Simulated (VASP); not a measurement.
VASP 6 on Cu, 4 atoms, PBE, 400 eV, 8×8×8 Γ-centred mesh, vasp_std. Each run had one machine to itself; times are medians of up to 3 turns, which differed by up to 2 %. Differences under about 10 % mean little, and other builds and machines will differ.

INCAR of the first run: PREC = Normal; ENCUT = 400; EDIFF = 1E-12; NELM = 9; ALGO = Normal; LREAL = Auto; LASPH = .TRUE.; ISMEAR = 1; SIGMA = 0.1; GGA = PE; LMAXMIX = 4; LWAVE = .FALSE.; LCHARG = .FALSE.; ISYM = 0; NELMIN = 9

```tsv
run	seconds an electronic step (mean of the last four of 9)	speed-up	parallel efficiency
4 ranks	1.5	1.0	100 %
8 ranks	1.2	1.2	59 %
16 ranks	1.2	1.2	31 %
24 ranks	2.4	0.60	10 %
32 ranks	1.5	0.94	12 %
48 ranks	4.0	0.37	3 %
64 ranks	9.0	0.16	1 %
94 ranks	[?]	[?]	[?]
```

**Question.** What belongs in the gaps?

**Answer.** 
- 94 ranks, seconds an electronic step (mean of the last four of 9): 37
- 94 ranks, speed-up: 0.039
- 94 ranks, parallel efficiency: 0 %

Runs that failed, blew up or ran out of time are left out.

The cell is a supercell.
